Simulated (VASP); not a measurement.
Here is the system:

```xyz
3
Lattice="0.0000 2.6787 2.6787 2.6787 0.0000 2.6787 2.6787 2.6787 0.0000" Properties=species:S:1:pos:R:3 pbc="T T T"
Co    -0.0500     0.0000     0.0000
Si     1.3393     1.3393     1.3393
Si     4.0180     4.0180     4.0180
```

These are PBE GGA, VASP's PBE PAW potentials (set 64) (plane waves; VASP) values and carry that method's errors. Numerical set-up: 480 eV cut-off, 10×10×10 Γ-centred mesh, first-order Methfessel-Paxton smearing of 0.10 eV, potentials Co Si.

Task: Estimate the energy per atom (σ→0), largest force, band gap (on the k-mesh) with the smallest direct gap where there is one.

Result: 
The band gap (on the k-mesh) is none (metal, semimetal or under 0.01 eV) and the energy per atom (σ→0) is -6.427 eV/atom. The largest force is 0.02299 Ry/bohr.

Total energies compare only between runs with the same potentials, cut-off and functional.

The compound is CoSi2 in the fluorite structure. This cell was strained or had an atom moved on purpose. The run is not spin-polarised, so no magnetic state was tried. The electron count is odd and the run is not spin-polarised, which forces a metal.
